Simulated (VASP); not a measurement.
Data:

```
CELL_PARAMETERS angstrom
      0.00000     2.44423     2.44080
      2.45050     0.00000     2.44080
      2.45050     2.44423     0.00000
ATOMIC_POSITIONS crystal
  B  0.00000 0.00000 0.00000
  As 0.23088 0.26912 0.26912
```

Computed with PBE GGA, VASP's PBE PAW potentials (set 64) (plane waves; VASP 6.6.1). Numerical set-up: 520 eV cut-off, 8×8×8 Γ-centred mesh, Gaussian smearing of 0.050 eV, potentials B As.

Question: Give the stress tensor in GPa (positive for a compressed cell).

Answer: 
```
-5.77   0.00   0.00
 0.00  -4.75  -2.49
 0.00  -2.49  -4.49
```
The pressure is its mean diagonal, -5.00 GPa.

The compound is BAs in the zinc blende structure. The cell was not relaxed at this level, atoms are displaced from their ideal sites.
